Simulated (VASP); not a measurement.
Level of theory: PBEsol GGA, VASP's PBE PAW potentials (set 64) (plane waves; VASP 6.6.1).

VASP ran on this input.

POSCAR:
```
MnSb
1.0
  1.8872812485  -3.2688671154   0.0000000000
  1.8872812485   3.2688671154   0.0000000000
  0.0000000000   0.0000000000   5.1397455636
Mn Sb
2 2
Direct
  0.0000000000   0.0000000000   0.5000000000
  0.0000000000   0.0000000000   0.0000000000
  0.3333330000   0.6666670000   0.2500000000
  0.6666670000   0.3333330000   0.7500000000
```

### INCAR
```
! general
SYSTEM =MnSb
PREC   =Accurate
ENCUT  =500
LREAL  =F   ! projection in real space or not
LASPH  =T   ! aspherical one-centre terms

! electronic loop
EDIFF  =1E-6   ! SCF stop (eV)
NELM   =100
ALGO   =Normal   ! blocked Davidson
LMAXMIX=4

! smearing
ISMEAR =1   ! Methfessel-Paxton
SIGMA  =0.1   ! width (eV)

! functional
GGA    =PS

! spin
ISPIN  =2
MAGMOM =2*2.8 2*-0.1

! ions
IBRION =2
NSW    =40
ISIF   =3   ! ions, shape and volume
EDIFFG =-0.02   ! ionic stop
PSTRESS=200

! output
LWAVE  =F
LCHARG =F
LORBIT =10
```

KPOINTS:
```
kpoints
0
G
9 9 6
0 0 0
```

POTCAR, in this order: Mn_pv Sb (PBE.64 set). Program: vasp_std.

The resulting files:

### OSZICAR
```
       N       E                     dE             d eps       ncg     rms          rms(c)
DAV:   1     0.335541326033E+03    0.33554E+03   -0.18615E+04  5152   0.148E+03
DAV:   2    -0.120190937522E+02   -0.34756E+03   -0.33686E+03  4891   0.419E+02
DAV:   3    -0.292989813538E+02   -0.17280E+02   -0.16783E+02  5697   0.105E+02
DAV:   4    -0.296415022112E+02   -0.34252E+00   -0.34165E+00  5367   0.148E+01
DAV:   5    -0.296491589461E+02   -0.76567E-02   -0.76561E-02  5583   0.241E+00    0.189E+01
DAV:   6    -0.298782173210E+02   -0.22906E+00   -0.24867E+01  5230   0.536E+01    0.140E+01
DAV:   7    -0.280039797177E+02    0.18742E+01   -0.10278E+01  5115   0.363E+01    0.641E+00
DAV:   8    -0.279187149234E+02    0.85265E-01   -0.55657E-01  4983   0.515E+00    0.212E+00
DAV:   9    -0.279024897924E+02    0.16225E-01   -0.78222E-02  5311   0.273E+00    0.625E-01
DAV:  10    -0.279030206820E+02   -0.53089E-03   -0.39391E-03  5069   0.588E-01    0.356E-01
DAV:  11    -0.279032380088E+02   -0.21733E-03   -0.76904E-04  5523   0.225E-01    0.143E-01
DAV:  12    -0.279032624554E+02   -0.24447E-04   -0.21423E-04  5274   0.107E-01    0.717E-02
DAV:  13    -0.279032522350E+02    0.10220E-04   -0.47382E-05  5610   0.509E-02    0.237E-02
DAV:  14    -0.279032524187E+02   -0.18368E-06   -0.50145E-06  4604   0.192E-02
   1 F= -.19986904E+02 E0= -.19986040E+02  d E =-.199869E+02  mag=     4.0039
```

### OUTCAR
```
------------------------ aborting loop because EDIFF is reached ----------------------------------------
  FORCE on cell =-STRESS in cart. coord.  units (eV):
  Direction    XX          YY          ZZ          XY          YZ          ZX
  --------------------------------------------------------------------------------------
  Total        7.8662108      7.8662114      7.8774164      0.0000000      0.0000000     -0.0000000
  in kB      198.7333065    198.7333193    199.0164057      0.0000000      0.0000000     -0.0000000
  external PRESSURE =      -1.1723228 kB  Pullay stress =     200.0000000 kB
  volume of cell :       63.42
      direct lattice vectors                 reciprocal lattice vectors
     1.887281248 -3.268867115  0.000000000     0.264931366 -0.152958191  0.000000000
     1.887281248  3.268867115  0.000000000     0.264931366  0.152958191  0.000000000
     0.000000000  0.000000000  5.139745564     0.000000000  0.000000000  0.194562160
 POSITION                                       TOTAL-FORCE (eV/Angst)
 -----------------------------------------------------------------------------------
      0.00000      0.00000      2.56987        -0.000000      0.000000      0.000000
      0.00000      0.00000      0.00000        -0.000000      0.000000      0.000000
      1.88728      1.08962      1.28494         0.000000      0.000000     -0.000000
      1.88728     -1.08962      3.85481         0.000000     -0.000000      0.000000
 -----------------------------------------------------------------------------------
    total drift:                                0.000000      0.000000     -0.000000
  FREE ENERGIE OF THE ION-ELECTRON SYSTEM (eV)
  ---------------------------------------------------
  free  energy   TOTEN  =       -27.9032524187 eV

  energy  without entropy=      -27.9006602549  energy(sigma->0) =      -27.90238836
  enthalpy is  TOTEN    =       -19.9869036355 eV   P V=        7.9163487832

 total charge

# of ion       s       p       d       tot
------------------------------------------
    1        0.347   6.343   5.337  12.028
    2        0.347   6.343   5.337  12.028
    3        1.111   1.404   0.100   2.615
    4        1.111   1.404   0.100   2.615
--------------------------------------------------
tot          2.917  15.493  10.875  29.286

 magnetization (x)

# of ion       s       p       d       tot
------------------------------------------
    1        0.022   0.022   1.988   2.032
    2        0.022   0.022   1.988   2.032
    3       -0.012  -0.075   0.006  -0.081
    4       -0.012  -0.075   0.006  -0.081
--------------------------------------------------
tot          0.019  -0.105   3.988   3.902

 reached required accuracy - stopping structural energy minimisation
```
(Selected blocks of OUTCAR.)

The compound is MnSb in the NiAs type structure. It was relaxed first under an external pressure of 20 GPa.
